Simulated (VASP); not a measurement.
Given:

```
CELL_PARAMETERS angstrom
      0.00000     3.37176     3.37176
      3.37176     0.00000     3.37176
      3.37176     3.37176     0.00000
ATOMIC_POSITIONS crystal
  Mg 0.25000 0.25000 0.25000
  Mg 0.75000 0.75000 0.75000
  Sn 0.00000 0.00000 0.00000
```

Level of theory: r2SCAN meta-GGA, VASP's PBE PAW potentials (set 64) (plane waves; VASP). Settings: 520 eV cut-off, 7×7×7 Γ-centred mesh, tetrahedra with Blöchl corrections, potentials Mg Sn_d.

Unless said otherwise, spin-orbit coupling is left out, though it shifts the bands of the heavy elements here.

**Question.** What does the run give for the energy per atom (σ→0), band gap (over mesh and band path) with the smallest direct gap where there is one?

**Answer.** 
```json
{
  "band gap (over mesh and band path)": "0.19 eV",
  "smallest direct gap (over mesh and band path)": "2.03 eV",
  "energy per atom (σ→0)": "-1087.7 kJ/mol of atoms"
}
```

Total energies compare only between runs with the same potentials, cut-off and functional.

The compound is Mg2Sn in the antifluorite structure. It was relaxed first.
